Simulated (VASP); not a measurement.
Given:

```
AlFeF5
1.0
   -1.77737     3.08604     3.72423
    1.77737    -3.08604     3.72423
    1.77737     3.08604    -3.72423
Al Fe F
1 1 5
Direct
  0.50000   0.50000   0.00000
  0.00000   0.00000   0.00000
  0.79410   0.50000   0.29410
  0.20590   0.50000   0.70590
  0.25957   0.25957   0.00000
  0.74043   0.74043   0.00000
  0.50000   0.00000   0.50000
```

The numbers are results of PBEsol GGA, VASP's PBE PAW potentials (set 64) (plane waves; VASP 6.6.1), not measurements. Numerical set-up: 400 eV cut-off, 4×4×4 Γ-centred mesh, Fermi-Dirac smearing of 0.050 eV, potentials Al Fe F.

At this cut-off the stress carries a Pulay error, which pulls relaxed volumes low. Energy and stress use the plane-wave basis of the starting cell. The run has a spin-polarised start. Other spin orders were not tried in this run.

Problem. The ions, cell shape and volume are relaxed. Which structure does the run end with?

Solution. 
```
AlFeF5
1.0
   -1.75153     3.00529     3.66623
    1.75153    -3.00529     3.66623
    1.75153     3.00529    -3.66623
Al Fe F
1 1 5
Cartesian
  0.00000   0.00000   3.66623
  0.00000   0.00000   0.00000
  0.00000   1.79543   3.66623
  1.75153   1.20986   0.00000
  0.00000   0.00000   1.89141
  0.00000   0.00000   5.44106
  0.00000   3.00529   0.00000
```
Space group Immm (71), at a tolerance of 0.03 Å. The cell ends with 4.00 μB, on the sites 0.01 3.65 0.06 0.06 0.06 0.06 0.00 μB.

Problem. How do energy and volume change from the first to the last step?

Solution. The energy (σ→0) changes by -22.8 meV/atom and the volume by -5.5 %, in 14 ionic steps.

| step | E(σ→0) (eV) | max force (eV/Å) | pressure (GPa) | volume (Å³) |
|---|---|---|---|---|
| 1 | -42.4253 | 0.309 | -10.32 | 81.71 |
| 2 | -42.4082 | 0.520 | 12.89 | 73.14 |
| 3 | -42.5715 | 0.356 | 0.11 | 77.46 |
| 4 | -42.5715 | 0.360 | 0.35 | 77.37 |
| 5 | -42.5823 | 0.149 | 0.13 | 77.23 |
| 6 | -42.5823 | 0.147 | 0.14 | 77.23 |
| 7 | -42.5847 | 0.045 | -0.26 | 77.30 |
| 8 | -42.5848 | 0.021 | -0.33 | 77.32 |
| 9 | -42.5849 | 0.018 | 0.28 | 77.08 |
| 10 | -42.5850 | 0.015 | 0.03 | 77.18 |
| 11 | -42.5850 | 0.016 | 0.04 | 77.18 |
| 12 | -42.5849 | 0.017 | -0.17 | 77.25 |
| 13 | -42.5850 | 0.017 | 0.02 | 77.19 |
| 14 | -42.5850 | 0.004 | -0.02 | 77.19 |

The structure comes from a computed database's AlFeF5 entry (Immm); how it stands against other phases isn't given here. This run relaxes it. Symmetry was kept, so distortions that lower it aren't found. The k-mesh is coarse (spacing up to 0.52 per Å, 2π included), so the numbers may not be converged in it. The run is one of a series of settings (EDIFFG = -0.01, IBRION = 2, ISIF = 3, NSW = 50 against the base run), some of them coarse on purpose.
